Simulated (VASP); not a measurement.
# H8CO6 in VASP: a series of runs

Runs on H8CO6. Level: PBE+D3(BJ). Tasks: single point, molecular dynamics.

Everything below comes from runs of VASP 6.6.1. Logs are shortened: lines on timing, memory, paths and dates and some standing lists are left out, and cuts for length are marked.

### Step 1. The cell of the first run

The cell holds an amorphous packing of atoms, 15 atoms: a = 5.708 Å, b = 5.708 Å, c = 5.708 Å, α = 90.00°, β = 90.00°, γ = 90.00°.

### Step 2. Single point, PBE+D3(BJ)

INCAR reads:

```
SYSTEM = H8CO6
PREC = Accurate
ENCUT = 520
EDIFF = 1E-6
ISMEAR = -1
SIGMA = 0.02
LREAL = .FALSE.
LASPH = .TRUE.
NELM = 120
ALGO = Normal
ISIF = 2
LWAVE = .FALSE.
LCHARG = .FALSE.
GGA = PE
IVDW = 12
NBANDS = 37
GGA_COMPAT = .FALSE.
```

KPOINTS reads:

```
regular mesh
0
G
  1 1 1
  0 0 0
```

POSCAR reads:

```
H8CO6
1.0
    5.7082670000      0.0000000000      0.0000000000
    0.0000000000      5.7082670000      0.0000000000
    0.0000000000      0.0000000000      5.7082670000
O H C
6 8 1
Direct
    0.0429026883      0.4120865405      1.0160176460
    0.7791506599      0.9346619561      1.0667686007
    0.4037127205      0.7720206501      0.7556058608
    0.8161145931      0.2099411257      0.5650226242
    0.2995480064      0.2176317261      0.3980367421
    0.5892156061      0.4880640657      0.2519854099
   -0.0374194129      0.3231453609      0.9060543244
   -0.0742081616      0.5338748170      1.0414894748
    0.8077232547      1.0567830832      1.1800604281
    0.6550674662      0.9873749774      0.9809807425
    0.3954440113      0.6540338775      0.6199955258
    0.3177146409      0.7024548782      0.8830525972
    0.7927800154      0.0634518322      0.6517039234
    0.9824347740      0.2562599122      0.5529173740
    0.4505920974      0.3408740341      0.3276300846
```

Potentials or basis: VASP PAW PBE potentials, release 64 (O, H, C).

Command:

```console
> cat potpaw_PBE.64/O/POTCAR potpaw_PBE.64/H/POTCAR potpaw_PBE.64/C/POTCAR > POTCAR
> mpirun -np 1 vasp_gam > vasp.out
```

OUTCAR:

```text
SYSTEM = H8CO6
   PREC = Accurate
   ENCUT = 520
   EDIFF = 1E-6
   ISMEAR = -1
   LREAL = .FALSE.
   LASPH = .TRUE.
   NELM = 120
   ISIF = 2
   GGA = PE
   IVDW = 12
 IVDW          = 12

 ion  position               nearest neighbor table
   1  0.043  0.412  0.016-   7 0.93   8 0.98
   2  0.779  0.935  0.067-  10 0.91   9 0.96
   3  0.404  0.772  0.756-  12 0.96  11 1.03
   4  0.816  0.210  0.565-  13 0.98  14 0.99
   5  0.300  0.218  0.398-  15 1.18
   6  0.589  0.488  0.252-  15 1.23
   7  0.963  0.323  0.906-   1 0.93
   8  0.926  0.534  0.041-   1 0.98
   9  0.808  0.057  0.180-   2 0.96
  10  0.655  0.987  0.981-   2 0.91
  11  0.395  0.654  0.620-   3 1.03
  12  0.318  0.702  0.883-   3 0.96
  13  0.793  0.063  0.652-   4 0.98
  14  0.982  0.256  0.553-   4 0.99
  15  0.451  0.341  0.328-   5 1.18   6 1.23

  LATTYP: Found a simple cubic cell.
 ALAT       =     5.7082670000

  Lattice vectors:

 A1 = (   5.7082670000,   0.0000000000,   0.0000000000)
 A2 = (   0.0000000000,   5.7082670000,   0.0000000000)
 A3 = (   0.0000000000,   0.0000000000,   5.7082670000)

Analysis of symmetry for initial positions (statically):
=====================================================================
 Subroutine PRICEL returns:
 Original cell was already a primitive cell.

 Routine SETGRP: Setting up the symmetry group for a
 simple cubic supercell.

 Subroutine GETGRP returns: Found  1 space group operations
 (whereof  1 operations were pure point group operations)
 out of a pool of 48 trial point group operations.

The static configuration has the point symmetry C_1 .

Analysis of symmetry for dynamics (positions and initial velocities):
=====================================================================
 Subroutine PRICEL returns:
 Original cell was already a primitive cell.

 Routine SETGRP: Setting up the symmetry group for a
 simple cubic supercell.

 Subroutine GETGRP returns: Found  1 space group operations
 (whereof  1 operations were pure point group operations)
 out of a pool of 48 trial point group operations.

The dynamic configuration has the point symmetry C_1 .

 Subroutine INISYM returns: Found  1 space group operations
 (whereof  1 operations are pure point group operations),
 and found     1 'primitive' translations

----------------------------------------------------------------------------------------

                                     Primitive cell

  volume of cell :     186.0000

  direct lattice vectors                    reciprocal lattice vectors
     5.708267000  0.000000000  0.000000000     0.175184517  0.000000000  0.000000000
     0.000000000  5.708267000  0.000000000     0.000000000  0.175184517  0.000000000
     0.000000000  0.000000000  5.708267000     0.000000000  0.000000000  0.175184517

  length of vectors
     5.708267000  5.708267000  5.708267000     0.175184517  0.175184517  0.175184517

  position of ions in fractional coordinates (direct lattice)
     0.042902688  0.412086540  0.016017646
     0.779150660  0.934661956  0.066768601
     0.403712721  0.772020650  0.755605861
     0.816114593  0.209941126  0.565022624
     0.299548006  0.217631726  0.398036742
     0.589215606  0.488064066  0.251985410
     0.962580587  0.323145361  0.906054324
     0.925791838  0.533874817  0.041489475
     0.807723255  0.056783083  0.180060428
     0.655067466  0.987374977  0.980980743
     0.395444011  0.654033877  0.619995526
     0.317714641  0.702454878  0.883052597
     0.792780015  0.063451832  0.651703923
     0.982434774  0.256259912  0.552917374
     0.450592097  0.340874034  0.327630085

  ion indices of the primitive-cell ions
   primitive index   ion index
                 1           1
                 2           2
                 3           3
                 4           4
                 5           5
                 6           6
                 7           7
                 8           8
                 9           9
                10          10
                11          11
                12          12
[... 48 lines left out ...]
     AMIX_MAG =   1.60;   BMIX_MAG =  1.00
  volume/ion in A,a.u.               =      12.40        83.68
  Fermi-wavevector in a.u.,A,eV,Ry     =   1.042280  1.969623 14.780649  1.086347
  Thomas-Fermi vector in A             =   2.176938
   LORBIT       =      0    0 simple, 1 ext, 2 COOP (PROOUT), +10 PAW based schemes
   GGA     = PE    functional components
   LHFCALC =     F    Hartree Fock is set to
   AEXX    =    0.0000 exact exchange contribution
   IVDW    =    12    specifies the selected vdW correction
   LEPSILON=     F    determine dielectric tensor
   LRPA    =     F    only Hartree local field effects (RPA)
 non-spin polarized calculation
  energy-cutoff  :      520.00
  volume of cell :      186.00
 maximum number of plane-waves:      2473
 NGX is ok and might be reduce to    42
   NGX = 21   NGY = 21   NGZ = 21

 number of electron      48.0000016 magnetization

 Free energy of the ion-electron system (eV)
  ---------------------------------------------------
  ext. energy  EPLUGINS =         0.00000000
  ---------------------------------------------------
  free energy    TOTEN  =       -79.97795121 eV

  energy without entropy =      -79.97795121  energy(sigma->0) =      -79.97795121

 E-fermi :  -3.1536     XC(G=0):  -6.6193

 val. band max:       -3.6622481153   @ k =   0.0000   0.0000   0.0000
 cond. band min:       0.6325038117   @ k =   0.0000   0.0000   0.0000
 fundamental gap:      4.2947519270
 Fermi energy:        -3.1535770395

 k-point     1 :       0.0000    0.0000    0.0000
  band No.  band energies     occupation
      1     -25.6850      2.00000
      2     -24.2831      2.00000
      3     -22.4727      2.00000
      4     -22.2024      2.00000
      5     -22.0796      2.00000
      6     -21.6722      2.00000
[... 28 lines left out ...]
     35       7.3519      0.00000
     36       7.7424      0.00000
 [bands above 36 left out]

------------------------ aborting loop because EDIFF is reached ----------------------------------------

 Edisp (eV)   -0.53288

 E8    (eV) :    -0.1169

  FORCE on cell =-STRESS in cart. coord.  units (eV):
  Direction    XX          YY          ZZ          XY          YZ          ZX
  --------------------------------------------------------------------------------------
  -------------------------------------------------------------------------------------
  Total      -0.67457    -2.57971     1.24745    -3.69290     0.67090     3.74322
  in kB      -5.81069   -22.22127    10.74532   -31.81010     5.77901    32.24354
  external pressure =       -5.76 kB  Pullay stress =        0.00 kB

 VOLUME and BASIS-vectors are now :
 -----------------------------------------------------------------------------
  energy-cutoff  :      520.00
  volume of cell :      186.00
      direct lattice vectors                 reciprocal lattice vectors
     5.708267000  0.000000000  0.000000000     0.175184517  0.000000000  0.000000000
     0.000000000  5.708267000  0.000000000     0.000000000  0.175184517  0.000000000
     0.000000000  0.000000000  5.708267000     0.000000000  0.000000000  0.175184517

 POSITION                                       TOTAL-FORCE (eV/Angst)
 -----------------------------------------------------------------------------------
      0.24490      2.35230      0.09143         0.978772      1.812933      1.370237
      4.44760      5.33530      0.38113         2.732414     -1.253481      1.619190
      2.30450      4.40690      4.31320         0.354812     -0.865118     -2.144653
      4.65860      1.19840      3.22530         0.052937      0.124317      0.279605
      1.70990      1.24230      2.27210         1.200914      0.355268     -0.291753
      3.36340      2.78600      1.43840        -3.052971     -3.086765      1.437131
      5.49467      1.84460      5.17200        -1.013788     -1.808275     -1.896224
      5.28467      3.04750      0.23683         0.153875      0.438298      0.341082
      4.61070      0.32413      1.02783         0.375733      0.286036      0.505192
      3.73930      5.63620      5.59970        -3.081205      0.762766     -2.063863
      2.25730      3.73340      3.53910         0.082772      1.573101      1.923051
      1.81360      4.00980      5.04070        -0.410645     -0.563866      0.278754
      4.52540      0.36220      3.72010         0.707125      0.244601     -0.201200
      5.60800      1.46280      3.15620        -0.705609     -0.830281      0.136803
      2.57210      1.94580      1.87020         1.624865      2.810467     -1.293353
 -----------------------------------------------------------------------------------
    total drift:                               -0.000972     -0.000192      0.000979

  FREE ENERGIE OF THE ION-ELECTRON SYSTEM (eV)
  ---------------------------------------------------
  free  energy   TOTEN  =       -80.5108287383 eV

  energy  without entropy=      -80.5108287383  energy(sigma->0) =      -80.51082874
```

It took 8.6 s on 1 thread of Intel Xeon 6975P-C (Granite Rapids), shared host; peak memory 0.26 GiB.

What came out:

```yaml
Free_energy: -80.5108 eV
Pressure: -0.6 GPa
Largest_force: 4.573 eV/Å
Band_gap_on_the_k_mesh: 4.29 eV
Dispersion_energy_per_atom: -0.036 eV
```

Forces on the atoms (eV/Å):
```
O    0.979  1.813  1.370
O    2.732 -1.253  1.619
O    0.355 -0.865 -2.145
O    0.053  0.124  0.280
O    1.201  0.355 -0.292
O   -3.053 -3.087  1.437
H   -1.014 -1.808 -1.896
H    0.154  0.438  0.341
H    0.376  0.286  0.505
H   -3.081  0.763 -2.064
H    0.083  1.573  1.923
H   -0.411 -0.564  0.279
H    0.707  0.245 -0.201
H   -0.706 -0.830  0.137
C    1.625  2.810 -1.293
```

Stress tensor (GPa, compression positive):
```
-0.58 -3.18  3.22
-3.18 -2.22  0.58
 3.22  0.58  1.07
```

Levels at points of the mesh, in eV from the valence-band top:
```csv
k point,band 22,band 23,band 24,band 25,band 26,band 27
"(0.00, 0.00, 0.00)",-0.45,-0.24,0.00,4.29,5.58,5.96
```

Caveat: the k points lie up to 1.10 Å⁻¹ apart.

### Step 3. Single point, PBE+D3(BJ)

INCAR reads:

```
ALGO     = Normal         # electronic algorithm
EDIFF    = 1E-6           # SCF threshold, eV
ENCUT    = 520            # plane-wave cutoff, eV
GGA      = PE             # functional
GGA_COMPAT= F            
ISIF     = 2              # what is computed and relaxed
ISMEAR   = -1             # smearing method
IVDW     = 12             # dispersion correction
LASPH    = T              # aspherical terms in the spheres
LCHARG   = F              # write CHGCAR
LREAL    = F              # projectors in reciprocal space
LWAVE    = F              # write WAVECAR
NBANDS   = 37             # bands
NELM     = 120            # most SCF steps
PREC     = Accurate       # precision mode
SIGMA    = 0.02           # smearing width, eV
```

KPOINTS reads:

```
k-points
0
Gamma
  1 1 1
```

POSCAR reads:

```
H8CO6
1.0
    5.7082670000      0.0000000000      0.0000000000
    0.0000000000      5.7082670000      0.0000000000
    0.0000000000      0.0000000000      5.7082670000
O H C
6 8 1
Direct
    0.0852973416      0.4685835473      0.9969225336
    0.7889785113      0.9372546869      1.0459041247
    0.3289614869      0.8143802664      0.8237876750
    0.7769608534      0.2627242209      0.6683464526
    0.3067130532      0.2722717771      0.4320750939
    0.5991310498      0.4623820154      0.2311384524
   -0.0376646713      0.4002615855      0.8819664532
   -0.0324792095      0.5480647629      1.0777351515
    0.8002779127      0.9817690728      1.2012227179
    0.6212918912      0.9350648805      1.0333433948
    0.4438650119      0.8377498810      0.7075877845
    0.3243541341      0.6703260377      0.9051959202
    0.7238974631      0.1742385211      0.8149233384
    0.9038294810      0.1613799775      0.6188217895
    0.4574768489      0.3820599142      0.3423981394
```

Potentials or basis: VASP PAW PBE potentials, release 64 (O, H, C).

Command:

```console
> cat potpaw_PBE.64/O/POTCAR potpaw_PBE.64/H/POTCAR potpaw_PBE.64/C/POTCAR > POTCAR
> mpirun -np 1 vasp_gam > vasp.out
```

Run time: 8.3 s. Hardware: 1 thread of Intel Xeon 6975P-C (Granite Rapids), shared host; peak memory 0.25 GiB.

The run converged. Its results:

- Free energy: -80.4198 eV
- Pressure: 4.0 GPa
- Largest force: 6.455 eV/Å
- Band gap on the k mesh: 3.90 eV
- Dispersion energy per atom: -0.035 eV

Forces in eV/Å, atoms in the order of the input:
```
O   -0.531 -2.017 -2.051
O   -0.008 -0.376 -2.147
O   -0.897  2.715  0.343
O   -0.627 -0.840  1.526
O    0.233  0.537  0.408
O    4.112  2.983 -2.872
H    1.929  0.250  0.245
H   -1.117  1.818  1.864
H    0.960  0.925  2.780
H   -1.385 -0.638 -0.618
H    1.088 -0.520 -0.807
H   -0.085 -1.829  0.133
H    0.518  0.662 -1.197
H    0.471 -0.025 -0.192
C   -4.659 -3.644  2.584
```

Stress tensor (GPa, compression positive):
```
 3.73  1.05 -3.76
 1.05  3.44 -0.28
-3.76 -0.28  4.73
```

Levels at points of the mesh, in eV from the valence-band top:
```csv
k point,band 20,band 21,band 22,band 23,band 24,band 25,band 26,band 27,band 28,band 29
"(0.00, 0.00, 0.00)",-1.92,-1.39,-1.19,-0.77,0.00,3.90,5.97,6.47,7.95,8.21
```

Caveat: the k points lie up to 1.10 Å⁻¹ apart.

### Step 4. Molecular dynamics, PBE+D3(BJ)

INCAR reads:

```
SYSTEM = H8CO6
ALGO     = Normal         ! electronic algorithm
EDIFF    = 1E-5           ! SCF threshold, eV
ENCUT    = 440            ! plane-wave cutoff, eV
GGA      = PE             ! functional
GGA_COMPAT= .FALSE.      
IBRION   = 0              ! ionic algorithm
ISIF     = 2              ! what is computed and relaxed
ISMEAR   = -1             ! smearing method
ISYM     = 0            
IVDW     = 12             ! dispersion correction
LANGEVIN_GAMMA= 20 20 20     
LASPH    = .TRUE.         ! aspherical terms in the spheres
LCHARG   = .FALSE.        ! write CHGCAR
LREAL    = .FALSE.        ! projectors in reciprocal space
LWAVE    = .FALSE.        ! write WAVECAR
MAXMIX   = 40           
MDALGO   = 3            
NELM     = 120            ! most SCF steps
NELMIN   = 4            
NSW      = 40             ! ionic steps
POTIM    = 0.5            ! step
PREC     = Normal         ! precision mode
RANDOM_SEED= 828499 0 0   
SIGMA    = 0.02           ! smearing width, eV
TEBEG    = 1000.0       
TEEND    = 1000.0
```

KPOINTS reads:

```
k-points
0
G
  1 1 1
  0 0 0
```

POSCAR reads:

```
H8CO6
1.0
    5.7082670000      0.0000000000      0.0000000000
    0.0000000000      5.7082670000      0.0000000000
    0.0000000000      0.0000000000      5.7082670000
O H C
6 8 1
Direct
    0.1626666400      0.3539930800      0.8441771500
    0.7653240000      1.0256444800      1.1060073500
    0.5422578300      0.6552499800      0.7332789300
    0.8287333700      0.2957853700      0.5318374500
    0.2927379400      0.0371603200      0.3796555000
    0.3942976100      0.4171475800      0.2626352700
    0.0473679900      0.3315419000      0.7151854200
    0.0811274100      0.4585252400      0.9514474200
    0.8602391000      1.0813249800      0.9722802000
    0.6656781100      0.9024891500      1.0353082500
    0.4742309900      0.7717054000      0.6279152500
    0.4069496900      0.5548542600      0.7768733500
    0.8011196600      0.2233146600      0.3775347100
    0.7176553600      0.4263854700      0.5576582200
    0.3426179800      0.2275974300      0.3208117200
```

Command:

```console
> cat potpaw_PBE.64/O/POTCAR potpaw_PBE.64/H/POTCAR potpaw_PBE.64/C/POTCAR > POTCAR
> mpirun -np 1 vasp_gam > vasp.out
```

It took 94 s on 1 thread of Intel Xeon 6975P-C (Granite Rapids), shared host; peak memory 0.19 GiB.

The run converged. Its results:

```
Dispersion energy per atom : -0.036 eV
```

Step by step:
```tsv
step	potential energy change (eV)	largest force (eV/Å)	pressure (GPa)	volume (Å³)	temperature (K)
1	0.0000	0.7916	-1.58	186.00	1017
2	0.0525	1.8029	-1.46	186.00	1034
3	0.1985	3.6846	-1.09	186.00	957
4	0.3857	5.1898	-0.76	186.00	823
5	0.5367	6.5781	-0.47	186.00	705
6	0.5938	7.2304	-0.42	186.00	670
7	0.5657	7.3689	-0.35	186.00	693
8	0.5106	7.3092	-0.33	186.00	685
9	0.4599	7.2271	-0.24	186.00	689
10	0.4211	6.8911	-0.17	186.00	727
11	0.4167	6.2457	0.00	186.00	763
12	0.4834	5.5390	0.29	186.00	763
13	0.5880	4.4848	0.65	186.00	721
14	0.6760	4.5847	0.79	186.00	679
15	0.7155	4.8214	0.74	186.00	679
16	0.7024	4.4619	0.57	186.00	711
17	0.6255	4.1421	0.14	186.00	769
18	0.5450	3.7841	-0.36	186.00	804
19	0.4768	3.9812	-1.00	186.00	855
20	0.4694	4.6781	-1.52	186.00	861
21	0.5235	5.0099	-2.00	186.00	847
22	0.6255	5.1511	-2.33	186.00	815
23	0.7588	4.9733	-2.66	186.00	729
24	0.8858	4.6677	-2.85	186.00	673
25	0.9666	4.6098	-2.97	186.00	641
26	0.9923	4.9592	-3.25	186.00	633
27	0.9421	4.4464	-3.53	186.00	662
28	0.8642	3.4666	-3.80	186.00	701
29	0.7938	2.6942	-4.04	186.00	734
30	0.7597	3.3036	-3.98	186.00	748
31	0.7484	3.4889	-3.59	186.00	761
32	0.7643	3.5406	-3.10	186.00	788
33	0.8216	4.0378	-2.53	186.00	810
34	0.9071	4.4582	-1.84	186.00	774
35	0.9561	4.7526	-1.42	186.00	735
36	0.9626	5.0411	-1.25	186.00	731
37	0.9432	5.4603	-1.40	186.00	731
38	0.9341	5.8907	-1.76	186.00	748
39	0.9373	6.1463	-2.34	186.00	786
40	0.9246	6.0943	-3.08	186.00	810
```

Caveat: the k points lie up to 1.10 Å⁻¹ apart; the cutoff is under 1.25 times the usual one of these potentials, so pressure, stress and relaxed cells hold a basis-set (Pulay) error.

### Step 5. Molecular dynamics, PBE+D3(BJ)

INCAR reads:

```
SYSTEM = H8CO6
PREC = Normal
ENCUT = 440
EDIFF = 1E-5
ISMEAR = -1
SIGMA = 0.02
LREAL = .False.
LASPH = .True.
NELM = 120
ALGO = Normal
ISIF = 2
LWAVE = .False.
LCHARG = .True.
GGA = PE
IVDW = 12
IBRION = 0
NSW = 40
POTIM = 0.5
TEBEG = 1000.0
TEEND = 1000.0
ISYM = 0
NELMIN = 4
RANDOM_SEED = 121418 0 0
MDALGO = 3
LANGEVIN_GAMMA = 10 10 10
GGA_COMPAT = .False.
MAXMIX = 40
```

KPOINTS reads:

```
Automatic mesh
0
Gamma
  1 1 1
  0 0 0
```

POSCAR reads:

```
H8CO6
1.0
    5.7082670000      0.0000000000      0.0000000000
    0.0000000000      5.7082670000      0.0000000000
    0.0000000000      0.0000000000      5.7082670000
O H C
6 8 1
Direct
    0.0835497700      0.4526174600      0.9131358300
    0.7813175900      0.9335003000      1.1357657200
    0.4755746400      0.7560999900      0.8608474000
    0.9553014500      0.1931391300      0.5138319100
    0.4149039600      0.0051043400      0.3738247000
    0.4684060900      0.4013289300      0.3401266500
    0.0649854500      0.3710694300      0.7611574900
    0.0252087700      0.6164518300      0.9348792800
    0.9049097200      1.0203463500      1.0582632400
    0.6399932500      0.9648890000      1.0330430900
    0.4747590100      0.6913291600      0.7183992900
    0.3295855300      0.6819862000      0.9178752200
    0.9088058900      0.0632482000      0.4272259200
    0.9700197900      0.2891227900      0.3628953000
    0.4183631600      0.2078281700      0.3533137300
```

Command:

```console
> cat potpaw_PBE.64/O/POTCAR potpaw_PBE.64/H/POTCAR potpaw_PBE.64/C/POTCAR > POTCAR
> mpirun -np 1 vasp_gam > vasp.out
```

It took 93 s on 1 thread of Intel Xeon 6975P-C (Granite Rapids), shared host; peak memory 0.19 GiB.

Results (log left out):

```yaml
Dispersion_energy_per_atom: -0.035 eV
```

Caveat: the k points lie up to 1.10 Å⁻¹ apart; the cutoff is under 1.25 times the usual one of these potentials, so pressure, stress and relaxed cells hold a basis-set (Pulay) error.
